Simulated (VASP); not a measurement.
Method: PBEsol GGA, VASP's PBE PAW potentials (set 64) (plane waves; VASP).

Input for VASP

**POSCAR**
```
P
11.3740220
  0.2849189064  -0.0000000057   0.0000000000
 -0.1424594174   0.2467470211   0.0000000000
  0.0000000000   0.0000000000   0.9999999695
P
4
Direct
  0.3333330000   0.6666670000   0.0544764223
  0.6666670000   0.3333330000   0.5544764223
  0.6666670000   0.3333330000   0.9455235777
  0.3333330000   0.6666670000   0.4455235777
```

KPOINTS:
```
kpoints
0
Gamma
  11 11 3
0 0 0
```

INCAR:
```
SYSTEM = P
PREC = Accurate; ENCUT = 400; LREAL = .FALSE.
LASPH = .TRUE.
EDIFF = 1E-8; NELM = 100; ALGO = Normal
ISMEAR = 0; SIGMA = 0.01
GGA = PS
IBRION = 8; NSW = 1
LWAVE = .FALSE.; LCHARG = .FALSE.
LEPSILON = .TRUE.
```

POTCAR, in this order: P (PBE.64 set). Program: vasp_std.

The resulting files:

**OSZICAR**
```
...
RMM:   3    -0.269357170137E+01    0.14803E+00   -0.18235E-01  3410   0.207E+00    0.154E+00
RMM:   4    -0.278959472322E+01   -0.96023E-01   -0.14775E-01  3531   0.193E+00    0.311E-01
RMM:   5    -0.281979789921E+01   -0.30203E-01   -0.76818E-03  3523   0.573E-01    0.392E-02
RMM:   6    -0.282294005116E+01   -0.31422E-02   -0.80916E-04  3674   0.120E-01    0.276E-02
RMM:   7    -0.282381578871E+01   -0.87574E-03   -0.14587E-04  3544   0.450E-02    0.731E-03
RMM:   8    -0.282551841269E+01   -0.17026E-02   -0.80539E-05  3693   0.181E-02    0.237E-03
RMM:   9    -0.282551324231E+01    0.51704E-05   -0.35262E-05  3819   0.565E-03    0.131E-03
RMM:  10    -0.282556430382E+01   -0.51062E-04   -0.32419E-05  3636   0.246E-03    0.324E-04
RMM:  11    -0.282557251227E+01   -0.82084E-05   -0.29150E-05  4132   0.105E-03    0.873E-05
RMM:  12    -0.282557433157E+01   -0.18193E-05   -0.26770E-05  4074   0.674E-04    0.385E-05
RMM:  13    -0.282557393382E+01    0.39774E-06   -0.24848E-05  3527   0.564E-04    0.716E-06
 Linear response to external field, progress :
  Direction:   3
       N       E                     dE             d eps       ncg     rms          rms(c)
RMM:   1    -0.112570233426E+01   -0.11257E+01   -0.34046E+00  1628   0.521E+00
RMM:   2    -0.118147523845E+01   -0.55773E-01   -0.31373E-02  1466   0.106E+00    0.256E+00
RMM:   3    -0.641458924648E+00    0.54002E+00   -0.22736E+00  1887   0.435E+00    0.711E-01
RMM:   4    -0.613499387973E+00    0.27960E-01   -0.10899E-01  1550   0.115E+00    0.451E-01
RMM:   5    -0.636028529640E+00   -0.22529E-01   -0.30668E-02  1431   0.861E-01    0.166E-01
RMM:   6    -0.643206762612E+00   -0.71782E-02   -0.47198E-03  1576   0.267E-01    0.119E-01
RMM:   7    -0.650493576368E+00   -0.72868E-02   -0.55665E-04  1454   0.139E-01    0.354E-02
RMM:   8    -0.655221387054E+00   -0.47278E-02   -0.16242E-04  1492   0.741E-02    0.120E-02
RMM:   9    -0.656345443217E+00   -0.11241E-02   -0.45161E-05  1417   0.312E-02    0.348E-03
RMM:  10    -0.656309432529E+00    0.36011E-04   -0.19732E-06  1585   0.791E-03    0.272E-03
RMM:  11    -0.656384152574E+00   -0.74720E-04    0.17065E-06  1619   0.231E-03    0.188E-03
RMM:  12    -0.656424067265E+00   -0.39915E-04   -0.12323E-06  1569   0.196E-03    0.320E-04
RMM:  13    -0.656417109401E+00    0.69579E-05   -0.30667E-07  1678   0.607E-04    0.262E-04
RMM:  14    -0.656416057698E+00    0.10517E-05    0.36752E-07  1586   0.368E-04    0.903E-05
RMM:  15    -0.656415658234E+00    0.39946E-06    0.36031E-07  1010   0.244E-04    0.509E-05
RMM:  16    -0.656415380978E+00    0.27726E-06   -0.29144E-07   971   0.245E-04    0.723E-06
 Linear response DOF=           2
 Linear response progress:
  Degree of freedom:   1/  2
       N       E                     dE             d eps       ncg     rms          rms(c)
RMM:   1    -0.424842553898E-01   -0.42484E-01    0.74054E-04 12296   0.150E+00
RMM:   2    -0.394188433721E-01    0.30654E-02   -0.17704E-03  8477   0.318E-01    0.117E-01
RMM:   3    -0.395716522786E-01   -0.15281E-03   -0.66893E-04  8947   0.663E-02    0.656E-02
RMM:   4    -0.397556671697E-01   -0.18401E-03   -0.10729E-03  8990   0.437E-02    0.660E-03
RMM:   5    -0.397200725326E-01    0.35595E-04   -0.90163E-04  9398   0.112E-02    0.342E-03
RMM:   6    -0.396749223104E-01    0.45150E-04    0.25397E-05  9445   0.361E-03    0.134E-03
RMM:   7    -0.396798452164E-01   -0.49229E-05    0.45919E-05 10255   0.132E-03    0.436E-04
RMM:   8    -0.396789981190E-01    0.84710E-06    0.69042E-05 10947   0.600E-04    0.689E-05
RMM:   9    -0.396772715526E-01    0.17266E-05    0.91094E-05 11838   0.400E-04    0.273E-05
RMM:  10    -0.396778606197E-01   -0.58907E-06    0.86701E-05 12621   0.354E-04    0.545E-06
RMM:  11    -0.396771877967E-01    0.67282E-06    0.93821E-05 13029   0.341E-04    0.367E-06
RMM:  12    -0.396778456160E-01   -0.65782E-06    0.87327E-05 13266   0.337E-04    0.955E-07
RMM:  13    -0.396770982963E-01    0.74732E-06    0.94878E-05 12868   0.335E-04    0.115E-06
RMM:  14    -0.396779265326E-01   -0.82824E-06    0.86184E-05 12777   0.335E-04    0.654E-07
RMM:  15    -0.396770456729E-01    0.88086E-06    0.96056E-05 12411   0.334E-04    0.770E-07
RMM:  16    -0.396778958461E-01   -0.85017E-06    0.87424E-05 12225   0.334E-04    0.473E-07
RMM:  17    -0.396772072714E-01    0.68857E-06    0.93760E-05 12004   0.334E-04    0.526E-07
RMM:  18    -0.396778489061E-01   -0.64163E-06    0.87998E-05 12198   0.334E-04    0.472E-07
RMM:  19    -0.396771941882E-01    0.65472E-06    0.93983E-05 12011   0.334E-04    0.416E-07
RMM:  20    -0.396778923483E-01   -0.69816E-06    0.87174E-05 11955   0.334E-04    0.492E-07
 Linear response progress:
  Degree of freedom:   2/  2
       N       E                     dE             d eps       ncg     rms          rms(c)
RMM:   1    -0.836286411139E-01   -0.83629E-01   -0.48679E-02  2806   0.168E+00
RMM:   2    -0.715782494049E-01    0.12050E-01   -0.88139E-03  1871   0.445E-01    0.181E-01
RMM:   3    -0.705928325864E-01    0.98542E-03    0.71137E-05  1998   0.117E-01    0.101E-01
RMM:   4    -0.702076388372E-01    0.38519E-03   -0.47249E-04  2015   0.846E-02    0.265E-02
RMM:   5    -0.702407943000E-01   -0.33155E-04   -0.71583E-04  2071   0.241E-02    0.899E-03
RMM:   6    -0.702849684150E-01   -0.44174E-04   -0.98960E-05  2079   0.878E-03    0.270E-03
RMM:   7    -0.702804152636E-01    0.45532E-05   -0.13565E-04  2169   0.472E-03    0.133E-03
RMM:   8    -0.702585778424E-01    0.21837E-04    0.10994E-04  2124   0.513E-03    0.936E-04
RMM:   9    -0.702565057729E-01    0.20721E-05    0.21236E-04  2259   0.200E-03    0.583E-04
RMM:  10    -0.702638662514E-01   -0.73605E-05    0.12106E-04  2112   0.156E-03    0.101E-04
RMM:  11    -0.702692791544E-01   -0.54129E-05    0.18073E-05  2399   0.108E-03    0.651E-05
RMM:  12    -0.702645828049E-01    0.46963E-05    0.67527E-05  2222   0.981E-04    0.203E-05
RMM:  13    -0.702694707886E-01   -0.48880E-05   -0.10943E-05  2508   0.900E-04    0.155E-05
RMM:  14    -0.702589926398E-01    0.10478E-04    0.13686E-04  2437   0.864E-04    0.586E-06
RMM:  15    -0.702667393603E-01   -0.77467E-05    0.44827E-05  2369   0.869E-04    0.336E-06
RMM:  16    -0.702647589810E-01    0.19804E-05    0.20199E-05  2626   0.860E-04    0.303E-06
RMM:  17    -0.702666292639E-01   -0.18703E-05    0.44463E-05  2232   0.860E-04    0.201E-06
RMM:  18    -0.702659178178E-01    0.71145E-06    0.22931E-05  1961   0.857E-04    0.290E-06
RMM:  19    -0.702660965313E-01   -0.17871E-06    0.48714E-05  2202   0.862E-04    0.147E-06
RMM:  20    -0.702668503331E-01   -0.75380E-06    0.25585E-05  1769   0.858E-04    0.174E-06
RMM:  21    -0.702639489487E-01    0.29014E-05    0.78723E-05  1708   0.861E-04    0.220E-06
RMM:  22    -0.702659409791E-01   -0.19920E-05    0.34468E-05  1696   0.855E-04    0.129E-06
RMM:  23    -0.702617171363E-01    0.42238E-05    0.11032E-04  1608   0.855E-04    0.237E-06
RMM:  24    -0.702660186357E-01   -0.43015E-05    0.40526E-05  1682   0.859E-04    0.177E-06
RMM:  25    -0.702643265672E-01    0.16921E-05    0.47823E-05  1605   0.859E-04    0.171E-06
RMM:  26    -0.702652389198E-01   -0.91235E-06    0.42552E-05  1613   0.858E-04    0.148E-06
RMM:  27    -0.702665489373E-01   -0.13100E-05    0.36284E-05  1655   0.854E-04    0.116E-06
RMM:  28    -0.702659527201E-01    0.59622E-06    0.37579E-05  1615   0.853E-04    0.104E-06
RMM:  29    -0.702639184531E-01    0.20343E-05    0.80002E-05  1579   0.857E-04    0.188E-06
RMM:  30    -0.702647747537E-01   -0.85630E-06    0.52177E-05  1633   0.854E-04    0.186E-06
RMM:  31    -0.702613015573E-01    0.34732E-05    0.87895E-05  1572   0.852E-04    0.182E-06
RMM:  32    -0.702649705329E-01   -0.36690E-05    0.51353E-05  1575   0.851E-04    0.202E-06
 Linear response finished
```

### OUTCAR
```
------------------------ aborting loop because EDIFF is reached ----------------------------------------

 HEAD OF MICROSCOPIC STATIC DIELECTRIC TENSOR (INDEPENDENT PARTICLE, excluding Hartree and local field effects)
 ------------------------------------------------------
          10.950579     0.000001     0.000000
           0.000001    10.950579     0.000000
           0.000000     0.000000     5.135935
 ------------------------------------------------------

 MACROSCOPIC STATIC DIELECTRIC TENSOR (including local field effects in DFT)
 ------------------------------------------------------
          10.112751     0.000001     0.000000
           0.000001    10.112751     0.000000
           0.000000    -0.000000     3.055947
 ------------------------------------------------------

 PIEZOELECTRIC TENSOR (including local field effects)  for field in x, y, z        (e  Angst)
          XX          YY          ZZ          XY          YZ          ZX
  --------------------------------------------------------------------------------
  x     0.00000     0.00000     0.00000     0.00000     0.00000     0.00000
  y     0.00000     0.00000     0.00000     0.00000     0.00000     0.00000
  z     0.00000     0.00000     0.00000     0.00000     0.00000     0.00000

 PIEZOELECTRIC TENSOR (including local field effects)  for field in x, y, z        (C/m^2)
          XX          YY          ZZ          XY          YZ          ZX
  --------------------------------------------------------------------------------
  x     0.00000     0.00000     0.00000     0.00000     0.00000     0.00000
  y     0.00000     0.00000     0.00000     0.00000     0.00000     0.00000
  z     0.00000     0.00000     0.00000     0.00000     0.00000     0.00000

 BORN EFFECTIVE CHARGES (including local field effects) (in |e|, cummulative output)
 ---------------------------------------------------------------------------------
 ion    1
    1     0.00000     0.00000     0.00000
    2     0.00000    -0.00000     0.00000
    3    -0.00000     0.00000    -0.00000
 ion    2
    1     0.00000    -0.00000     0.00000
    2     0.00000    -0.00000    -0.00000
    3     0.00000    -0.00000    -0.00000
 ion    3
    1     0.00000     0.00000     0.00000
    2     0.00000    -0.00000     0.00000
    3    -0.00000     0.00000    -0.00000
 ion    4
    1     0.00000    -0.00000    -0.00000
    2     0.00000    -0.00000    -0.00000
    3     0.00000    -0.00000    -0.00000

   1 f  =   16.856414 THz   105.911976 2PiTHz  562.269463 cm-1    69.712497 meV
             X         Y         Z           dx          dy          dz
     -0.000001  1.871005  0.619616    -0.000000    0.000000    0.500000
      1.620339  0.935501  6.306627    -0.000000    0.000000   -0.500000
      1.620339  0.935501 10.754406     0.000000   -0.000000   -0.500000
     -0.000001  1.871005  5.067395     0.000000   -0.000000    0.500000

   2 f  =   16.264076 THz   102.190206 2PiTHz  542.511194 cm-1    67.262785 meV
             X         Y         Z           dx          dy          dz
     -0.000001  1.871005  0.619616    -0.000000   -0.000000    0.500000
      1.620339  0.935501  6.306627    -0.000000   -0.000000    0.500000
      1.620339  0.935501 10.754406     0.000000    0.000000   -0.500000
     -0.000001  1.871005  5.067395     0.000000    0.000000   -0.500000

   3 f  =   13.192217 THz    82.889145 2PiTHz  440.045000 cm-1    54.558602 meV
             X         Y         Z           dx          dy          dz
     -0.000001  1.871005  0.619616     0.309996    0.392304    0.000000
      1.620339  0.935501  6.306627     0.309996    0.392304   -0.000000
      1.620339  0.935501 10.754406    -0.309996   -0.392304   -0.000000
     -0.000001  1.871005  5.067395    -0.309996   -0.392304   -0.000000

   4 f  =   13.192216 THz    82.889135 2PiTHz  440.044943 cm-1    54.558595 meV
             X         Y         Z           dx          dy          dz
     -0.000001  1.871005  0.619616    -0.392304    0.309996    0.000000
      1.620339  0.935501  6.306627    -0.392304    0.309996   -0.000000
      1.620339  0.935501 10.754406     0.392304   -0.309996    0.000000
     -0.000001  1.871005  5.067395     0.392304   -0.309996   -0.000000

   5 f  =   13.008552 THz    81.735143 2PiTHz  433.918586 cm-1    53.799024 meV
             X         Y         Z           dx          dy          dz
     -0.000001  1.871005  0.619616    -0.309996   -0.392304   -0.000000
      1.620339  0.935501  6.306627     0.309996    0.392304   -0.000000
      1.620339  0.935501 10.754406     0.309996    0.392304   -0.000000
     -0.000001  1.871005  5.067395    -0.309996   -0.392304   -0.000000

   6 f  =   13.008550 THz    81.735132 2PiTHz  433.918530 cm-1    53.799017 meV
             X         Y         Z           dx          dy          dz
     -0.000001  1.871005  0.619616     0.392304   -0.309996    0.000000
      1.620339  0.935501  6.306627    -0.392304    0.309996   -0.000000
      1.620339  0.935501 10.754406    -0.392304    0.309996    0.000000
     -0.000001  1.871005  5.067395     0.392304   -0.309996   -0.000000

   7 f  =    0.731816 THz     4.598135 2PiTHz   24.410754 cm-1     3.026546 meV
             X         Y         Z           dx          dy          dz
     -0.000001  1.871005  0.619616     0.000000    0.000000   -0.500000
      1.620339  0.935501  6.306627     0.000000    0.000000    0.500000
      1.620339  0.935501 10.754406     0.000000    0.000000   -0.500000
     -0.000001  1.871005  5.067395     0.000000    0.000000    0.500000

   8 f  =    0.000000 THz     0.000002 2PiTHz    0.000011 cm-1     0.000001 meV
             X         Y         Z           dx          dy          dz
     -0.000001  1.871005  0.619616     0.024269   -0.032686   -0.498340
      1.620339  0.935501  6.306627     0.024269   -0.032686   -0.498340
      1.620339  0.935501 10.754406     0.024269   -0.032686   -0.498340
     -0.000001  1.871005  5.067395     0.024269   -0.032686   -0.498340

   9 f  =    0.000000 THz     0.000001 2PiTHz    0.000007 cm-1     0.000001 meV
             X         Y         Z           dx          dy          dz
     -0.000001  1.871005  0.619616     0.360330    0.346605   -0.005187
      1.620339  0.935501  6.306627     0.360330    0.346605   -0.005187
      1.620339  0.935501 10.754406     0.360330    0.346605   -0.005187
...
```
(Selected blocks of OUTCAR.)

The dielectric response may not be converged in the k-mesh; for small gaps it tends to come out too large.

The structure was generated: P was put into the lonsdaleite type (P6_3/mmc), which need not be its known phase. It was relaxed first, which changed the volume by +67 % and split the network into separate layers, with three neighbours at 2.24 Å for each atom. The mode list is cut: two further modes are imaginary (12.6i cm-1), in which the layers slide against each other. This stacking is thus held by symmetry and is not a minimum. PBEsol also has no dispersion term, so the layer spacing and the soft interlayer modes are uncertain.
